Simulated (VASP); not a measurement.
Calculation: PBEsol GGA, VASP's PBE PAW potentials (set 64) (plane waves; VASP 6.6.1). For the alloy's cell: Run with 400 eV cut-off, 6×6×6 Γ-centred mesh, tetrahedra with Blöchl corrections, potentials Zn Te Hg.

```tsv
end member	E (eV/atom)	V (Å³/atom)	gap (eV)
HgTe (zinc blende)	-2.1886	34.57	0.00
ZnTe (zinc blende)	-2.9576	27.88	1.24
```

An ordered cell with a fraction 0.25 of the second end member relaxes to

Hg3ZnTe4 is taken in the cubic space group P-43m (No. 215), Pearson symbol cP8. Cell: a = 6.400 Å, b = 6.400 Å, c = 6.400 Å, α = 90.00°, β = 90.00°, γ = 90.00°. Zn on 1a is surrounded by 4 Te at 2.650 Å (tetrahedral). Te on 4e has 1 Zn at 2.650 Å and 3 Hg at 2.814 Å (tetrahedral). Hg on 3c is coordinated by 4 Te at 2.814 Å (tetrahedral). (Neighbours: up to the widest gap in distance over summed covalent radii, below 1.35, at either atom; cation-cation and far metal-metal contacts left out.)

Unless said otherwise, spin-orbit coupling is left out, though it shifts the bands of the heavy elements here.

**Question.** Work out the deviation from a linear volume from the cell and table above, and estimate the mixing energy and the gap.

**Answer.** Its energy is -2.3730 eV/atom, so the mixing energy is 8 meV/atom. The volume of 32.77 Å³/atom lies -0.4 % from the linear mean. The cell is without a gap at this level.
